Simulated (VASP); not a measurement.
Calculation: PBE GGA, VASP's PBE PAW potentials (set 64) (plane waves; VASP).

Input for VASP

### KPOINTS
```
Automatic mesh
0
Gamma
1 1 1
0 0 0
```

### POSCAR
```
Ga33P31
1.0
 11.0671092084   0.0000000000   0.0000000000
  0.0000000000  11.0671092084   0.0000000000
  0.0000000000   0.0000000000  11.0671092084
Ga P
33 31
Cartesian
  5.5335546042   0.0000000000   0.0000000000
  8.3003319063   2.7667773021   0.0000000000
  8.3003319063   0.0000000000   2.7667773021
  0.0000000000   0.0000000000   0.0000000000
  2.7667773021   2.7667773021   0.0000000000
  5.5335546042   5.5335546042   0.0000000000
  8.3003319063   8.3003319063   0.0000000000
  2.7667773021   0.0000000000   2.7667773021
  5.5541062260   2.8167010317   2.7806554570
  6.8680376997   4.1135670230   4.1649184097
  8.2500429621   5.4901272677   2.7737163796
  5.5335546042   0.0000000000   5.5335546042
  8.2571591133   2.7446541508   5.4914885221
  8.3003319063   0.0000000000   8.3003319063
  0.0000000000   5.5335546042   0.0000000000
  2.7667773021   8.3003319063   0.0000000000
  0.0000000000   2.7667773021   2.7667773021
  2.7667773021   5.5335546042   2.7667773021
  5.5335546042   8.3003319063   2.7667773021
  0.0000000000   0.0000000000   5.5335546042
  2.7667773021   2.7667773021   5.5335546042
  5.5123168216   5.5376051662   5.4943770376
  8.3003319063   8.3003319063   5.5335546042
  2.7667773021   0.0000000000   8.3003319063
  5.5335546042   2.7667773021   8.3003319063
  8.3003319063   5.5335546042   8.3003319063
  0.0000000000   8.3003319063   2.7667773021
  0.0000000000   5.5335546042   5.5335546042
  2.7667773021   8.3003319063   5.5335546042
  0.0000000000   2.7667773021   8.3003319063
  2.7667773021   5.5335546042   8.3003319063
  5.5335546042   8.3003319063   8.3003319063
  0.0000000000   8.3003319063   8.3003319063
  6.9169432552   1.3833886510   1.3833886510
  9.6837205574   4.1501659532   1.3833886510
  9.6837205574   1.3833886510   4.1501659532
  1.3833886510   1.3833886510   1.3833886510
  4.1501659532   4.1501659532   1.3833886510
  6.9169432552   6.9169432552   1.3833886510
  9.6837205574   9.6837205574   1.3833886510
  4.1501659532   1.3833886510   4.1501659532
  9.6837205574   6.9169432552   4.1501659532
  6.9169432552   1.3833886510   6.9169432552
  9.6837205574   4.1501659532   6.9169432552
  9.6837205574   1.3833886510   9.6837205574
  1.3833886510   6.9169432552   1.3833886510
  4.1501659532   9.6837205574   1.3833886510
  1.3833886510   4.1501659532   4.1501659532
  4.1501659532   6.9169432552   4.1501659532
  6.9169432552   9.6837205574   4.1501659532
  1.3833886510   1.3833886510   6.9169432552
  4.1501659532   4.1501659532   6.9169432552
  6.9169432552   6.9169432552   6.9169432552
  9.6837205574   9.6837205574   6.9169432552
  4.1501659532   1.3833886510   9.6837205574
  6.9169432552   4.1501659532   9.6837205574
  9.6837205574   6.9169432552   9.6837205574
  1.3833886510   9.6837205574   4.1501659532
  1.3833886510   6.9169432552   6.9169432552
  4.1501659532   9.6837205574   6.9169432552
  1.3833886510   4.1501659532   9.6837205574
  4.1501659532   6.9169432552   9.6837205574
  6.9169432552   9.6837205574   9.6837205574
  1.3833886510   9.6837205574   9.6837205574
```

### INCAR
```
LASPH = .TRUE.
NELMIN = 4
ENCUT = 400
ISYM = 0
NELM = 100
GGA = PE   ! PBE
SIGMA = 0.05   ! width (eV)
IBRION = 2   ! conjugate gradients
ISIF = 2
LCHARG = .FALSE.
LMAXMIX = 4
LWAVE = .FALSE.
EDIFF = 1E-5   ! SCF stop (eV)
ISMEAR = 0   ! Gaussian
LREAL = Auto
EDIFFG = -0.03   ! ionic stop
PREC = Normal
NELECT = 252.0
SYSTEM = Ga33P31
NSW = 60
ALGO = Fast
```

POTCAR, in this order: Ga P (PBE.64 set). Program: vasp_gam.

The resulting files:

### OSZICAR
```
...
RMM:   2    -0.288330954530E+03   -0.11690E-02   -0.23564E-02   318   0.337E-01    0.892E-02
RMM:   3    -0.288331382260E+03   -0.42773E-03   -0.49232E-03   339   0.151E-01    0.903E-02
RMM:   4    -0.288331395947E+03   -0.13687E-04   -0.63834E-04   333   0.601E-02    0.768E-02
RMM:   5    -0.288331366471E+03    0.29476E-04   -0.47860E-04   318   0.384E-02    0.185E-02
RMM:   6    -0.288331364337E+03    0.21347E-05   -0.65836E-05   278   0.181E-02
  16 F= -.28833136E+03 E0= -.28833126E+03  d E =-.758658E-02
       N       E                     dE             d eps       ncg     rms          rms(c)
DAV:   1    -0.288330599838E+03    0.76663E-03   -0.33133E-01   332   0.104E+00    0.323E-01
RMM:   2    -0.288331712225E+03   -0.11124E-02   -0.19780E-02   318   0.309E-01    0.811E-02
RMM:   3    -0.288332078304E+03   -0.36608E-03   -0.41385E-03   339   0.138E-01    0.839E-02
RMM:   4    -0.288332085597E+03   -0.72931E-05   -0.52079E-04   331   0.550E-02    0.688E-02
RMM:   5    -0.288332064680E+03    0.20917E-04   -0.36985E-04   318   0.344E-02    0.165E-02
RMM:   6    -0.288332062381E+03    0.22994E-05   -0.50665E-05   255   0.161E-02
  17 F= -.28833206E+03 E0= -.28833202E+03  d E =-.828462E-02
       N       E                     dE             d eps       ncg     rms          rms(c)
DAV:   1    -0.288332349981E+03   -0.28530E-03   -0.43411E-02   332   0.375E-01    0.115E-01
RMM:   2    -0.288332463051E+03   -0.11307E-03   -0.23373E-03   318   0.107E-01    0.290E-02
RMM:   3    -0.288332506003E+03   -0.42952E-04   -0.50526E-04   340   0.481E-02    0.262E-02
RMM:   4    -0.288332506965E+03   -0.96213E-06   -0.60786E-05   280   0.190E-02
  18 F= -.28833251E+03 E0= -.28833244E+03  d E =-.872921E-02
       N       E                     dE             d eps       ncg     rms          rms(c)
DAV:   1    -0.288336626587E+03   -0.41206E-02   -0.29642E-01   332   0.986E-01    0.302E-01
RMM:   2    -0.288337767805E+03   -0.11412E-02   -0.17144E-02   318   0.289E-01    0.787E-02
RMM:   3    -0.288338060760E+03   -0.29295E-03   -0.33253E-03   330   0.129E-01    0.736E-02
RMM:   4    -0.288338075154E+03   -0.14394E-04   -0.50118E-04   336   0.530E-02    0.574E-02
RMM:   5    -0.288338066226E+03    0.89280E-05   -0.26428E-04   318   0.305E-02    0.163E-02
RMM:   6    -0.288338062834E+03    0.33922E-05   -0.37406E-05   231   0.142E-02
  19 F= -.28833806E+03 E0= -.28833803E+03  d E =-.555587E-02
       N       E                     dE             d eps       ncg     rms          rms(c)
DAV:   1    -0.288336654642E+03    0.14116E-02   -0.32295E-01   332   0.103E+00    0.318E-01
RMM:   2    -0.288337950608E+03   -0.12960E-02   -0.19072E-02   318   0.305E-01    0.840E-02
RMM:   3    -0.288338293835E+03   -0.34323E-03   -0.38143E-03   333   0.137E-01    0.810E-02
RMM:   4    -0.288338304200E+03   -0.10365E-04   -0.51691E-04   331   0.550E-02    0.597E-02
RMM:   5    -0.288338297603E+03    0.65972E-05   -0.28208E-04   318   0.320E-02    0.167E-02
RMM:   6    -0.288338294223E+03    0.33802E-05   -0.42304E-05   236   0.150E-02
  20 F= -.28833829E+03 E0= -.28833828E+03  d E =-.578726E-02
       N       E                     dE             d eps       ncg     rms          rms(c)
DAV:   1    -0.288338631738E+03   -0.33413E-03   -0.71326E-02   332   0.483E-01    0.147E-01
RMM:   2    -0.288338890976E+03   -0.25924E-03   -0.39539E-03   318   0.140E-01    0.386E-02
RMM:   3    -0.288338957105E+03   -0.66129E-04   -0.77169E-04   329   0.622E-02    0.337E-02
RMM:   4    -0.288338960201E+03   -0.30959E-05   -0.11465E-04   320   0.256E-02    0.252E-02
RMM:   5    -0.288338958690E+03    0.15101E-05   -0.52352E-05   276   0.140E-02
  21 F= -.28833896E+03 E0= -.28833894E+03  d E =-.645172E-02
       N       E                     dE             d eps       ncg     rms          rms(c)
DAV:   1    -0.288340834883E+03   -0.18747E-02   -0.25004E-01   332   0.915E-01    0.265E-01
RMM:   2    -0.288341966280E+03   -0.11314E-02   -0.14197E-02   318   0.266E-01    0.700E-02
RMM:   3    -0.288342242508E+03   -0.27623E-03   -0.29822E-03   339   0.120E-01    0.728E-02
RMM:   4    -0.288342236537E+03    0.59710E-05   -0.34610E-04   325   0.466E-02    0.462E-02
RMM:   5    -0.288342234786E+03    0.17502E-05   -0.19703E-04   318   0.271E-02    0.158E-02
RMM:   6    -0.288342230889E+03    0.38974E-05   -0.28504E-05   214   0.125E-02
  22 F= -.28834223E+03 E0= -.28834221E+03  d E =-.327220E-02
       N       E                     dE             d eps       ncg     rms          rms(c)
DAV:   1    -0.288342286047E+03   -0.51261E-04   -0.14046E-02   348   0.218E-01    0.637E-02
RMM:   2    -0.288342359076E+03   -0.73029E-04   -0.87688E-04   318   0.656E-02    0.170E-02
RMM:   3    -0.288342375550E+03   -0.16474E-04   -0.17587E-04   337   0.293E-02    0.200E-02
RMM:   4    -0.288342375154E+03    0.39593E-06   -0.21048E-05   204   0.115E-02
  23 F= -.28834238E+03 E0= -.28834236E+03  d E =-.341646E-02
       N       E                     dE             d eps       ncg     rms          rms(c)
DAV:   1    -0.288343220840E+03   -0.84529E-03   -0.14690E-01   332   0.705E-01    0.217E-01
RMM:   2    -0.288343955935E+03   -0.73510E-03   -0.91224E-03   318   0.212E-01    0.536E-02
RMM:   3    -0.288344135248E+03   -0.17931E-03   -0.18955E-03   337   0.959E-02    0.557E-02
RMM:   4    -0.288344135286E+03   -0.37937E-07   -0.23104E-04   327   0.379E-02    0.381E-02
RMM:   5    -0.288344134486E+03    0.80003E-06   -0.14766E-04   318   0.228E-02    0.145E-02
RMM:   6    -0.288344130878E+03    0.36081E-05   -0.19135E-05   200   0.105E-02
  24 F= -.28834413E+03 E0= -.28834411E+03  d E =-.175572E-02
       N       E                     dE             d eps       ncg     rms          rms(c)
DAV:   1    -0.288344129526E+03    0.49600E-05   -0.47067E-04   364   0.408E-02    0.157E-02
RMM:   2    -0.288344132287E+03   -0.27610E-05   -0.43501E-05   255   0.138E-02    0.461E-03
RMM:   3    -0.288344133299E+03   -0.10115E-05   -0.96538E-06   176   0.667E-03    0.429E-03
RMM:   4    -0.288344133448E+03   -0.14930E-06   -0.16751E-06   169   0.292E-03
  25 F= -.28834413E+03 E0= -.28834412E+03  d E =-.175829E-02
       N       E                     dE             d eps       ncg     rms          rms(c)
DAV:   1    -0.288344542503E+03   -0.40920E-03   -0.70633E-02   332   0.495E-01    0.148E-01
RMM:   2    -0.288344851510E+03   -0.30901E-03   -0.42098E-03   318   0.145E-01    0.390E-02
RMM:   3    -0.288344933780E+03   -0.82269E-04   -0.89483E-04   340   0.655E-02    0.397E-02
RMM:   4    -0.288344932594E+03    0.11853E-05   -0.10404E-04   318   0.254E-02    0.276E-02
RMM:   5    -0.288344931581E+03    0.10134E-05   -0.72693E-05   313   0.158E-02
  26 F= -.28834493E+03 E0= -.28834492E+03  d E =-.798133E-03
       N       E                     dE             d eps       ncg     rms          rms(c)
DAV:   1    -0.288344930993E+03    0.16014E-05   -0.23823E-05   260   0.103E-02    0.653E-03
RMM:   2    -0.288344930129E+03    0.86358E-06   -0.31955E-06   175   0.391E-03    0.304E-03
RMM:   3    -0.288344929940E+03    0.18884E-06   -0.18583E-06   136   0.237E-03    0.779E-04
RMM:   4    -0.288344929959E+03   -0.18237E-07   -0.18342E-07    57   0.159E-03
  27 F= -.28834493E+03 E0= -.28834491E+03  d E =-.796511E-03
       N       E                     dE             d eps       ncg     rms          rms(c)
DAV:   1    -0.288345110286E+03   -0.18035E-03   -0.52103E-02   332   0.420E-01    0.126E-01
RMM:   2    -0.288345321233E+03   -0.21095E-03   -0.29732E-03   318   0.122E-01    0.319E-02
RMM:   3    -0.288345376855E+03   -0.55622E-04   -0.60408E-04   336   0.551E-02    0.324E-02
RMM:   4    -0.288345378331E+03   -0.14756E-05   -0.79322E-05   300   0.219E-02
  28 F= -.28834538E+03 E0= -.28834536E+03  d E =-.448372E-03
```

**OUTCAR**
```
------------------------ aborting loop because EDIFF is reached ----------------------------------------
  FORCE on cell =-STRESS in cart. coord.  units (eV):
  Direction    XX          YY          ZZ          XY          YZ          ZX
  --------------------------------------------------------------------------------------
  Total       -7.6140890     -7.1781788    -12.1244757     -5.7983603     -0.0798410      0.0931456
  in kB       -8.9996567     -8.4844221    -14.3308175     -6.8535123     -0.0943700      0.1100957
  external PRESSURE =     -10.6049654 kB  Pullay stress =       0.0000000 kB
  volume of cell :     1355.51
      direct lattice vectors                 reciprocal lattice vectors
    11.067109208  0.000000000  0.000000000     0.090357832  0.000000000  0.000000000
     0.000000000 11.067109208  0.000000000     0.000000000  0.090357832  0.000000000
     0.000000000  0.000000000 11.067109208     0.000000000  0.000000000  0.090357832
  FREE ENERGIE OF THE ION-ELECTRON SYSTEM (eV)
  ---------------------------------------------------
  free  energy   TOTEN  =      -288.3453783307 eV

  energy  without entropy=     -288.3453471138  energy(sigma->0) =     -288.34536272

 reached required accuracy - stopping structural energy minimisation
```
(Selected blocks of OUTCAR.)

**CONTCAR**
```
Ga33P31
   1.00000000000000
    11.0671092083999998    0.0000000000000000    0.0000000000000000
     0.0000000000000000   11.0671092083999998    0.0000000000000000
     0.0000000000000000    0.0000000000000000   11.0671092083999998
  Ga              P
    33    31
Direct
     0.4976643859993806    0.9999074444905371    0.9979064602881400
     0.7492365726556866    0.2508256445094573    0.9976426809533758
     0.7515456384145092    0.9969772167237304    0.2512565010443757
     0.0007571933792766    0.9992661824974665    0.9992503807232733
     0.2499281721805013    0.2482846566437940    0.9985692575987791
     0.5003354961467903    0.4991285819194839    0.9970457516194126
     0.7514563850683228    0.7500231343831097    0.9982921548983070
     0.2480800839104486    0.9988265396037226    0.2478500258018072
     0.4864160156503229    0.2358505010862203    0.2360447289844301
     0.6250613415109385    0.3745167099824631    0.3944364289334040
     0.7630779005156224    0.5144658987313544    0.2357650880465148
     0.5018563280320539    0.9982503205503824    0.5020917366911675
     0.7605546552366649    0.2374983292544754    0.4974022293199494
     0.7518409314871238    0.9989337259034123    0.7517709401391575
     0.9999359663258645    0.5021462320121356    0.9978175161076933
     0.2487087179240105    0.7507206350009463    0.9990962643567846
     0.0020423895869395    0.2485765298361297    0.2514692993161522
     0.2470480572323586    0.5015766914566173    0.2513279906509017
     0.4978340525467945    0.7533142733952048    0.2509645144305084
     0.0032133985692929    0.9967762770652299    0.5030566345247711
     0.2485222057511004    0.2515634074270679    0.5017343701710716
     0.4887401795856859    0.5125286278803058    0.4960314252433022
     0.7483907144347477    0.7517018669999682    0.5020265251069667
     0.2505148867696516    0.0006287871184739    0.7513056090873562
     0.5014270266418723    0.2516861631695664    0.7472346788221794
     0.7482099819392309    0.4983870656663464    0.7472010136982858
     0.0010076674473838    0.7510898942840847    0.2479555833830445
     0.0011047506811865    0.4973995612848471    0.5019778272123103
     0.2464471108764014    0.7529419143594197    0.5030749492242905
     0.0005969910721240    0.2480604433612127    0.7511868404218693
     0.2494091299793191    0.5015421025036303    0.7506475816044283
     0.4978581237322006    0.7502308851950581    0.7509942049469951
     0.9994559692284692    0.7491688131951588    0.7510642218897329
     0.6279122692691691    0.1237131031586838    0.1247994306656086
     0.8756104878521611    0.3725535031756450    0.1251318419629730
     0.8827104816220793    0.1167918850835772    0.3733399673735487
     0.1255066879104187    0.1251036867604214    0.1242124319765810
     0.3741105495097468    0.3779499129480834    0.1253688254874935
     0.6212655425089907    0.6263756325375107    0.1247393820054497
     0.8751252198920244    0.8738497659156333    0.1239494744043345
     0.3742970794552664    0.1240264515779641    0.3785156043842711
     0.8755054105777411    0.6255270997118042    0.3786339635103232
     0.6263230255933215    0.1229759029812909    0.6262854856290870
     0.8758210820062510    0.3728666944277191    0.6253886830556067
     0.8752536598229711    0.1246824622521564    0.8762278527867173
     0.1238994385277146    0.6251023552172732    0.1240905791554903
     0.3740870719492983    0.8762197113751570    0.1238582352234175
     0.1249630558850181    0.3747177185361407    0.3752662406593706
     0.3666323653648811    0.6334456829850759    0.3728266596933303
     0.6249165016265077    0.8747945794407412    0.3753152533283237
     0.1257475645266397    0.1245992918153045    0.6267757179999193
     0.3741835355391583    0.3765013612940452    0.6246489473369494
     0.6236081363860788    0.6263628830025807    0.6252173838577669
     0.8754785146443335    0.8742980551541440    0.6268752145248344
     0.3764908217313547    0.1271832329702601    0.8736378898411611
     0.6248338043335346    0.3749819502885506    0.8735867981036047
     0.8727889057111573    0.6233569816360012    0.8734115552597816
     0.1248212455946868    0.8748098951885603    0.3760894468062515
     0.1239168823554336    0.6248217295608602    0.6264951756933286
     0.3744619889769278    0.8756314812248296    0.6267450162396215
     0.1250479782611569    0.3748418673131529    0.8761498065609048
     0.3740832111835617    0.6251520581933756    0.8759192713231693
     0.6246327148856787    0.8746045965246608    0.8762035580953291
     0.1247603459844597    0.8750104102577868    0.8746758918147155
```

The cell is charged, with a uniform compensating background. The supercell is sampled at Γ alone, which is coarse: total energies, pressure and levels can be off, energies of defects by several tenths of an eV.

The cell is a supercell with a defect, built from GaP (zinc blende): Ga_P, charge +2. The run is not spin-polarised, so no state with unpaired spins was tried.
